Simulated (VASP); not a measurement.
These are PBE GGA, VASP's PBE PAW potentials (set 64) (plane waves; VASP 6.6.1) values and carry that method's errors.

VASP ran on this input.

**POSCAR**
```
Rh(211) slab
1
    6.6333449824     0.0000000000     0.0000000000
    0.0000000000     2.7080520107     0.0000000000
   -0.0000000000    -0.0000000000    24.4984542154
Rh
12
Direct
  0.1666670000   0.7500000000   0.3244950000
  0.5000000000   0.2500000000   0.3564050000
  0.8333330000   0.7500000000   0.3883150000
  0.1666670000   0.2500000000   0.4202250000
  0.5000000000   0.7500000000   0.4521350000
  0.8333330000   0.2500000000   0.4840450000
  0.1666670000   0.7500000000   0.5159550000
  0.5000000000   0.2500000000   0.5478650000
  0.8333330000   0.7500000000   0.5797750000
  0.1666670000   0.2500000000   0.6116850000
  0.5000000000   0.7500000000   0.6435950000
  0.8333330000   0.2500000000   0.6755050000
```

**KPOINTS**
```
K-points
0
G
4 10 1
0 0 0
```

**INCAR**
```
! general
SYSTEM   =  Rh(211) slab
PREC     =  Normal
ENCUT    =  400
LREAL    =  F
LASPH    =  T

! electronic loop
EDIFF    =  1E-5
NELM     =  100
NELMIN   =  4
ALGO     =  Normal
LMAXMIX  =  4

! smearing
ISMEAR   =  1
SIGMA    =  0.1

! functional
GGA      =  PE

! ions
IBRION   =  2
NSW      =  50
ISIF     =  2
EDIFFG   =  -0.03

! output
LWAVE    =  T
LCHARG   =  F

! other
LDIPOL   =  T
IDIPOL   =  3
DIPOL    =  0.5 0.5 0.5
```

POTCAR, in this order: Rh_pv (PBE.64 set). Program: vasp_std.

Output of the run:

File OSZICAR:
```
...
DAV:  12    -0.818135536319E+02    0.26780E-05   -0.22404E-05  2416   0.269E-02
   2 F= -.81813554E+02 E0= -.81814240E+02  d E =-.985782E-01
       N       E                     dE             d eps       ncg     rms          rms(c)
DAV:   1    -0.813992667000E+02    0.41429E+00   -0.43367E+01  4560   0.524E+01    0.167E+00
DAV:   2    -0.822033925146E+02   -0.80413E+00   -0.57980E+00  3948   0.115E+01    0.649E+00
DAV:   3    -0.818567820841E+02    0.34661E+00   -0.93387E-01  4180   0.712E+00    0.112E+00
DAV:   4    -0.818630992887E+02   -0.63172E-02   -0.11368E-01  4184   0.222E+00    0.132E+00
DAV:   5    -0.818510981090E+02    0.12001E-01   -0.36615E-02  4128   0.153E+00    0.770E-01
DAV:   6    -0.818528069676E+02   -0.17089E-02   -0.17717E-02  4056   0.100E+00    0.801E-01
DAV:   7    -0.818478256481E+02    0.49813E-02   -0.18218E-02  4116   0.106E+00    0.291E-01
DAV:   8    -0.818485225211E+02   -0.69687E-03   -0.66330E-03  4172   0.541E-01    0.362E-01
DAV:   9    -0.818473884276E+02    0.11341E-02   -0.27904E-03  4140   0.403E-01    0.924E-02
DAV:  10    -0.818473854790E+02    0.29486E-05   -0.36738E-04  4228   0.126E-01    0.746E-02
DAV:  11    -0.818473430139E+02    0.42465E-04   -0.12950E-04  3880   0.978E-02    0.299E-02
DAV:  12    -0.818473388529E+02    0.41610E-05   -0.17485E-05  2312   0.288E-02
   3 F= -.81847339E+02 E0= -.81847356E+02  d E =-.132363E+00
       N       E                     dE             d eps       ncg     rms          rms(c)
DAV:   1    -0.817019904514E+02    0.14535E+00   -0.17024E+01  4836   0.349E+01    0.907E-01
DAV:   2    -0.818910045750E+02   -0.18901E+00   -0.18440E+00  3888   0.661E+00    0.157E+00
DAV:   3    -0.818956076133E+02   -0.46030E-02   -0.18020E-01  4300   0.275E+00    0.158E+00
DAV:   4    -0.818760307214E+02    0.19577E-01   -0.56934E-02  4300   0.145E+00    0.586E-01
DAV:   5    -0.818735494535E+02    0.24813E-02   -0.10306E-02  4228   0.786E-01    0.318E-01
DAV:   6    -0.818738717928E+02   -0.32234E-03   -0.34323E-03  4060   0.450E-01    0.332E-01
DAV:   7    -0.818731715785E+02    0.70021E-03   -0.26154E-03  4008   0.439E-01    0.178E-01
DAV:   8    -0.818732034020E+02   -0.31824E-04   -0.12546E-03  4192   0.232E-01    0.158E-01
DAV:   9    -0.818729802135E+02    0.22319E-03   -0.65986E-04  4176   0.191E-01    0.283E-02
DAV:  10    -0.818729919848E+02   -0.11771E-04   -0.45736E-05  3512   0.428E-02    0.207E-02
DAV:  11    -0.818729907781E+02    0.12066E-05   -0.13752E-05  2120   0.319E-02
   4 F= -.81872991E+02 E0= -.81872667E+02  d E =-.256519E-01
       N       E                     dE             d eps       ncg     rms          rms(c)
DAV:   1    -0.816243364501E+02    0.24866E+00   -0.25689E+01  4836   0.429E+01    0.112E+00
DAV:   2    -0.819107462245E+02   -0.28641E+00   -0.27953E+00  3888   0.813E+00    0.192E+00
DAV:   3    -0.819186698949E+02   -0.79237E-02   -0.27255E-01  4316   0.349E+00    0.198E+00
DAV:   4    -0.818881222077E+02    0.30548E-01   -0.86720E-02  4308   0.174E+00    0.705E-01
DAV:   5    -0.818847498942E+02    0.33723E-02   -0.16389E-02  4264   0.959E-01    0.413E-01
DAV:   6    -0.818850645366E+02   -0.31464E-03   -0.52065E-03  4076   0.554E-01    0.401E-01
DAV:   7    -0.818840860444E+02    0.97849E-03   -0.39013E-03  4040   0.547E-01    0.235E-01
DAV:   8    -0.818840784118E+02    0.76326E-05   -0.19933E-03  4212   0.293E-01    0.196E-01
DAV:   9    -0.818837323755E+02    0.34604E-03   -0.98163E-04  4204   0.241E-01    0.375E-02
DAV:  10    -0.818837463815E+02   -0.14006E-04   -0.66174E-05  3872   0.467E-02    0.235E-02
DAV:  11    -0.818837469474E+02   -0.56591E-06   -0.18122E-05  2152   0.352E-02
   5 F= -.81883747E+02 E0= -.81882922E+02  d E =-.364081E-01
       N       E                     dE             d eps       ncg     rms          rms(c)
DAV:   1    -0.817512499346E+02    0.13250E+00   -0.14052E+01  4780   0.317E+01    0.870E-01
DAV:   2    -0.819341796959E+02   -0.18293E+00   -0.16159E+00  3920   0.627E+00    0.226E+00
DAV:   3    -0.819049327480E+02    0.29247E-01   -0.19098E-01  4284   0.303E+00    0.106E+00
DAV:   4    -0.818957920924E+02    0.91407E-02   -0.31999E-02  4228   0.111E+00    0.435E-01
DAV:   5    -0.818952505629E+02    0.54153E-03   -0.67347E-03  4168   0.638E-01    0.370E-01
DAV:   6    -0.818950468745E+02    0.20369E-03   -0.42265E-03  4092   0.470E-01    0.294E-01
DAV:   7    -0.818944039036E+02    0.64297E-03   -0.25386E-03  4052   0.439E-01    0.125E-01
DAV:   8    -0.818943372346E+02    0.66669E-04   -0.32075E-04  4088   0.124E-01    0.305E-02
DAV:   9    -0.818943505124E+02   -0.13278E-04   -0.88870E-05  3592   0.698E-02    0.435E-02
DAV:  10    -0.818943342500E+02    0.16262E-04   -0.52445E-05  2748   0.568E-02    0.108E-02
DAV:  11    -0.818943370400E+02   -0.27900E-05   -0.12128E-05  2080   0.244E-02
   6 F= -.81894337E+02 E0= -.81893684E+02  d E =-.105901E-01
       N       E                     dE             d eps       ncg     rms          rms(c)
DAV:   1    -0.818677441135E+02    0.26590E-01   -0.27393E+00  4768   0.140E+01    0.381E-01
DAV:   2    -0.819024734511E+02   -0.34729E-01   -0.31005E-01  3920   0.275E+00    0.961E-01
DAV:   3    -0.818976302455E+02    0.48432E-02   -0.35900E-02  4280   0.125E+00    0.482E-01
DAV:   4    -0.818956369774E+02    0.19933E-02   -0.60434E-03  4220   0.491E-01    0.181E-01
DAV:   5    -0.818955732652E+02    0.63712E-04   -0.12238E-03  4188   0.267E-01    0.162E-01
DAV:   6    -0.818955479898E+02    0.25275E-04   -0.82773E-04  4120   0.209E-01    0.129E-01
DAV:   7    -0.818954226501E+02    0.12534E-03   -0.49514E-04  4036   0.193E-01    0.517E-02
DAV:   8    -0.818954154155E+02    0.72346E-05   -0.55517E-05  3848   0.511E-02
   7 F= -.81895415E+02 E0= -.81894838E+02  d E =-.116685E-01
       N       E                     dE             d eps       ncg     rms          rms(c)
DAV:   1    -0.818815996719E+02    0.13823E-01   -0.14909E+00  4800   0.104E+01    0.271E-01
DAV:   2    -0.818990234350E+02   -0.17424E-01   -0.16831E-01  3896   0.205E+00    0.516E-01
DAV:   3    -0.818973911599E+02    0.16323E-02   -0.13894E-02  4084   0.790E-01    0.255E-01
DAV:   4    -0.818972215556E+02    0.16960E-03   -0.34097E-03  4172   0.353E-01    0.236E-01
DAV:   5    -0.818968159325E+02    0.40562E-03   -0.10355E-03  4180   0.225E-01    0.980E-02
DAV:   6    -0.818968812787E+02   -0.65346E-04   -0.40655E-04  4144   0.154E-01    0.116E-01
DAV:   7    -0.818967683779E+02    0.11290E-03   -0.34060E-04  4024   0.141E-01    0.330E-02
DAV:   8    -0.818967781801E+02   -0.98022E-05   -0.83138E-05  3508   0.614E-02
   8 F= -.81896778E+02 E0= -.81896220E+02  d E =-.136276E-02
       N       E                     dE             d eps       ncg     rms          rms(c)
DAV:   1    -0.818962756112E+02    0.49277E-03   -0.50367E-02  4808   0.192E+00    0.488E-02
DAV:   2    -0.818968384900E+02   -0.56288E-03   -0.56120E-03  3916   0.372E-01    0.770E-02
DAV:   3    -0.818968113117E+02    0.27178E-04   -0.34307E-04  4088   0.140E-01    0.474E-02
DAV:   4    -0.818967959180E+02    0.15394E-04   -0.72720E-05  3184   0.630E-02    0.242E-02
DAV:   5    -0.818967946563E+02    0.12616E-05   -0.17536E-05  2192   0.293E-02
   9 F= -.81896795E+02 E0= -.81896238E+02  d E =-.137924E-02
       N       E                     dE             d eps       ncg     rms          rms(c)
DAV:   1    -0.818905195676E+02    0.62764E-02   -0.66723E-01  4800   0.686E+00    0.166E-01
DAV:   2    -0.818973596254E+02   -0.68401E-02   -0.70772E-02  3896   0.128E+00    0.158E-01
DAV:   3    -0.818977838462E+02   -0.42422E-03   -0.35338E-03  4260   0.387E-01    0.245E-01
DAV:   4    -0.818972938774E+02    0.48997E-03   -0.16659E-03  4324   0.259E-01    0.973E-02
DAV:   5    -0.818972470127E+02    0.46865E-04   -0.29247E-04  4120   0.115E-01    0.647E-02
DAV:   6    -0.818972375271E+02    0.94856E-05   -0.90506E-05  3736   0.647E-02
  10 F= -.81897238E+02 E0= -.81896768E+02  d E =-.442871E-03
```

OUTCAR:
```
------------------------ aborting loop because EDIFF is reached ----------------------------------------
  FORCE on cell =-STRESS in cart. coord.  units (eV):
  Direction    XX          YY          ZZ          XY          YZ          ZX
  --------------------------------------------------------------------------------------
  Total       -6.3058494     -7.3800406     -1.4165396      0.0000000      0.0000000     -0.2939767
  in kB      -22.9575694    -26.8683541     -5.1571652      0.0000000      0.0000000     -1.0702746
  external PRESSURE =     -18.3276963 kB  Pullay stress =       0.0000000 kB
  volume of cell :      440.08
      direct lattice vectors                 reciprocal lattice vectors
     6.633344982  0.000000000  0.000000000     0.150753504  0.000000000  0.000000000
     0.000000000  2.708052011  0.000000000     0.000000000  0.369269126  0.000000000
     0.000000000  0.000000000 24.498454215     0.000000000  0.000000000  0.040818902
 POSITION                                       TOTAL-FORCE (eV/Angst)
 -----------------------------------------------------------------------------------
      1.13277      2.03104      8.09268         0.009251     -0.000000      0.001354
      3.30671      0.67701      8.80247         0.005659      0.000000      0.000041
      5.50756      2.03104      9.44994         0.012606     -0.000000     -0.004699
      1.09368      0.67701     10.33627         0.007226     -0.000000     -0.002992
      3.33182      2.03104     11.10655         0.021534     -0.000000     -0.005674
      5.53839      0.67701     11.84800        -0.002923     -0.000000      0.007997
      1.09495      2.03104     12.65045         0.002923     -0.000000     -0.007997
      3.30152      0.67701     13.39190        -0.021534     -0.000000      0.005674
      5.53966      2.03104     14.16218        -0.007226     -0.000000      0.002992
      1.12578      0.67701     15.04852        -0.012606     -0.000000      0.004699
      3.32663      2.03104     15.69598        -0.005659     -0.000000     -0.000041
      5.50058      0.67701     16.40577        -0.009251     -0.000000     -0.001354
 -----------------------------------------------------------------------------------
    total drift:                               -0.000000      0.000000     -0.000000
  FREE ENERGIE OF THE ION-ELECTRON SYSTEM (eV)
  ---------------------------------------------------
  free  energy   TOTEN  =       -81.8972375271 eV

  energy  without entropy=      -81.8958287880  energy(sigma->0) =      -81.89676795

 reached required accuracy - stopping structural energy minimisation
```
(Selected blocks of OUTCAR.)

**CONTCAR**
```
Rh(211) slab
   1.00000000000000
     6.6333449823999997    0.0000000000000000    0.0000000000000000
     0.0000000000000000    2.7080520106999999    0.0000000000000000
     0.0000000000000000    0.0000000000000000   24.4984542153999989
  Rh
    12
Direct
     0.1707687901477134    0.7500000000000000    0.3303343012367126
     0.4984983530549015    0.2500000000000000    0.3593071944833737
     0.8302846842728258    0.7500000000000000    0.3857359814325105
     0.1648764891949502    0.2500000000000000    0.4219152182124846
     0.5022841508059912    0.7500000000000000    0.4533572056644647
     0.8349317824866638    0.2500000000000000    0.4836223769182691
     0.1650682175133364    0.7500000000000000    0.5163776230817309
     0.4977158491940089    0.2500000000000000    0.5466427943355351
     0.8351235108050500    0.7500000000000000    0.5780847817875154
     0.1697153157271743    0.2500000000000000    0.6142640185674896
     0.5015016469450986    0.7500000000000000    0.6406928055166262
     0.8292312098522868    0.2500000000000000    0.6696656987632874
```

The cell is a thin slab with vacuum, built from Rh (fcc): (211) face.
